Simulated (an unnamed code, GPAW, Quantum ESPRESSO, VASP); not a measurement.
**One structure in several programs: PtAl2 (P1, 3 atoms in the cell)**

Self-consistent single point, at a second geometry (atoms moved at random). First geometry:

```
PtAl2
1.0
    0.00000     2.97628     2.97628
    2.97628     0.00000     2.97628
    2.97628     2.97628     0.00000
Al Pt
2 1
Direct
  0.25000   0.25000   0.25000
  0.75000   0.75000   0.75000
  0.00000   0.00000   0.00000
```

Second geometry:
```
CELL_PARAMETERS angstrom
      0.00000     2.97628     2.97628
      2.97628     0.00000     2.97628
      2.97628     2.97628     0.00000
ATOMIC_POSITIONS crystal
  Al 0.24566 0.26093 0.25088
  Al 0.74955 0.76554 0.74382
  Pt 0.00480 0.97352 0.00530
```

Shared settings, as the unnamed code writes them: kpoints.mp_grid.grid = 7 7 7; scf.occupations.method = fermi_dirac; scf.occupations.width = 0.1 eV. Potentials and cutoffs stand in the table.

```json
[
 {"code": "GPAW", "model": "PBE, GPAW PAW datasets PBE (gpaw-data 1.0.1)", "ΔF from the first geometry (meV/atom)": "28.0", "pressure (GPa)": "1.02", "largest force (eV/Å)": "1.185", "cutoff": "600 eV"},
 {"code": "unnamed code", "model": "PBE, default PAW files", "ΔF from the first geometry (meV/atom)": "27.4", "pressure (GPa)": "0.53", "largest force (eV/Å)": "1.157", "cutoff": "default"},
 {"code": "Quantum ESPRESSO", "model": "PBE, PSlibrary ultrasoft (PBE) pseudopotentials", "ΔF from the first geometry (meV/atom)": "28.0", "pressure (GPa)": "0.85", "largest force (eV/Å)": "1.184", "cutoff": "45 Ry"},
 {"code": "VASP", "model": "PBE, VASP's PBE PAW potentials (set 64)", "ΔF from the first geometry (meV/atom)": "27.5", "pressure (GPa)": "0.23", "largest force (eV/Å)": "1.162", "cutoff": "300 eV"}
]
```

Size of the force on each atom (eV/Å): Sizes of forces hide their directions.

```json
[
 {"code": "GPAW", "Al1": "0.678", "Al2": "0.534", "Pt3": "1.185"},
 {"code": "unnamed code", "Al1": "0.662", "Al2": "0.522", "Pt3": "1.157"},
 {"code": "Quantum ESPRESSO", "Al1": "0.678", "Al2": "0.533", "Pt3": "1.184"},
 {"code": "VASP", "Al1": "0.663", "Al2": "0.525", "Pt3": "1.162"}
]
```

On the unnamed code's run: spin-orbit coupling is off. Spin polarisation is off.

The spread over the programs that give each value: ΔF from the first geometry within 0.6 meV/atom; pressure within 0.79 GPa; largest force within 0.028 eV/Å.

The unnamed code's pressure is given at a fixed set of plane waves, as the other plane-wave codes print theirs; with its correction for the finite basis it is 0.59 GPa.

VASP's run is marked for a possible Pulay error in its stress at this cutoff; no cutoff test was made.

The starting cell has typed, rounded lattice constants, without a prior relaxation at this level. Its lattice was rescaled by a random factor within 2.5 % of one. For this run, on top of that: atoms moved at random.

Left out of this page: CP2K, Elk and SIESTA (not drawn, or without a comparable value).

Keys are those of the unnamed code.
